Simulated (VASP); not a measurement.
Level of theory: PBEsol GGA, VASP's PBE PAW potentials (set 64) (plane waves; VASP).

A VASP calculation is set up with these files.

POSCAR:
```
RhB
1
    2.9322999823     0.0000000000     0.0000000000
   -1.4661499912     2.5394462036     0.0000000000
    0.0000000000     0.0000000000     5.5225060664
Rh B
2 2
Direct
  0.0000000000   0.0000000000   0.0000000000
  0.0000000000   0.0000000000   0.5000000000
  0.3333330000   0.6666670000   0.2500000000
  0.6666670000   0.3333330000   0.7500000000
```

**KPOINTS**
```
k-points along high-symmetry lines
10
Line-mode
Reciprocal
  0.000000   0.000000   0.000000 ! GAMMA
  0.500000  -0.000000   0.000000 ! M

  0.500000  -0.000000   0.000000 ! M
  0.333333   0.333333   0.000000 ! K

  0.333333   0.333333   0.000000 ! K
  0.000000   0.000000   0.000000 ! GAMMA

  0.000000   0.000000   0.000000 ! GAMMA
  0.000000   0.000000   0.500000 ! A

  0.000000   0.000000   0.500000 ! A
  0.500000  -0.000000   0.500000 ! L

  0.500000  -0.000000   0.500000 ! L
  0.333333   0.333333   0.500000 ! H

  0.333333   0.333333   0.500000 ! H
  0.000000   0.000000   0.500000 ! A

  0.500000  -0.000000   0.500000 ! L
  0.500000  -0.000000   0.000000 ! M

  0.333333   0.333333   0.500000 ! H
  0.333333   0.333333   0.000000 ! K
```

**INCAR**
```
! general
SYSTEM  = RhB
PREC    = Accurate
ENCUT   = 520   ! plane-wave cut-off (eV)
LREAL   = F
LASPH   = T   ! aspherical one-centre terms
ICHARG  = 11   ! fixed density

! electronic loop
EDIFF   = 1E-7
NELM    = 100   ! most electronic steps
ALGO    = Normal   ! blocked Davidson
LMAXMIX = 4

! smearing
ISMEAR  = 0   ! Gaussian
SIGMA   = 0.05   ! width (eV)

! functional
GGA     = PS

! output
LWAVE   = F
LCHARG  = F
LORBIT  = 11   ! lm-projected
```

POTCAR, in this order: Rh_pv B (PBE.64 set). Program: vasp_std. Read from the step before: CHGCAR.

Output of the run:

File OSZICAR:
```
       N       E                     dE             d eps       ncg     rms          rms(c)
DAV:   1     0.359251281116E+03    0.35925E+03   -0.21988E+04  4016   0.177E+03
DAV:   2    -0.198143407055E+02   -0.37907E+03   -0.37191E+03  4374   0.508E+02
DAV:   3    -0.302388611518E+02   -0.10425E+02   -0.10249E+02  4650   0.875E+01
DAV:   4    -0.303643182632E+02   -0.12546E+00   -0.12524E+00  4350   0.956E+00
DAV:   5    -0.303662844537E+02   -0.19662E-02   -0.19660E-02  4622   0.119E+00
DAV:   6    -0.303663411630E+02   -0.56709E-04   -0.56705E-04  4542   0.193E-01
DAV:   7    -0.303663430171E+02   -0.18542E-05   -0.18541E-05  4674   0.329E-02
DAV:   8    -0.303663430925E+02   -0.75355E-07   -0.75858E-07  4162   0.610E-03
   1 F= -.30366343E+02 E0= -.30363819E+02  d E =-.504777E-02
```

**OUTCAR**
```
 val. band max:       10.6818624390   @ k =   0.5000   0.0000   0.2222

 cond. band min:      10.7059102656   @ k =   0.2963   0.2963   0.0000



 k-point     1 :       0.0000    0.0000    0.0000
  band No.  band energies     occupation
      1     -36.8494      2.00000
      2     -36.5183      2.00000
      3     -36.1964      2.00000
      4     -36.1964      2.00000
      5     -36.1651      2.00000
      6     -36.1651      2.00000
      7      -1.2640      2.00000
      8       2.8792      2.00000
      9       3.0554      2.00000
     10       5.0178      2.00000
     11       5.8237      2.00000
     12       5.8237      2.00000
     13       7.4780      2.00000
     14       7.4780      2.00000
     15       7.6221      2.00000
     16       7.6221      2.00000
     17       9.2732      2.00000
     18       9.2732      2.00000
     19      11.3495      0.00000
     20      12.3173      0.00000
     21      14.2379      0.00000
     22      14.2379      0.00000

 k-point     2 :       0.0556    0.0000    0.0000
  band No.  band energies     occupation
      1     -36.8481      2.00000
      2     -36.5174      2.00000
      3     -36.2042      2.00000
      4     -36.1983      2.00000
      5     -36.1726      2.00000
      6     -36.1669      2.00000
      7      -1.1909      2.00000
      8       2.8250      2.00000
      9       3.1446      2.00000
     10       5.0435      2.00000
     11       5.8367      2.00000
     12       5.8525      2.00000
     13       7.3659      2.00000
     14       7.5358      2.00000
     15       7.5911      2.00000
     16       7.5989      2.00000
     17       9.1390      2.00000
     18       9.2632      2.00000
     19      11.3511      0.00000
     20      12.5951      0.00000
     21      14.1670      0.00000
     22      14.2673      0.00000

 k-point     3 :       0.1111    0.0000    0.0000
  band No.  band energies     occupation
      1     -36.8446      2.00000
      2     -36.5147      2.00000
...
```

The density is held fixed in this step, so its total energy and stress have no physical meaning. The result is a metal: band 19 is empty at Γ but filled at M. The "val. band max" and "cond. band min" are only the highest filled and lowest empty levels among the sampled k-points, so their difference is no band gap.

The structure was generated: RhB was put into the NiAs type type (P6_3/mmc), which need not be its known phase. It was relaxed first, which changed the volume by -27 %.
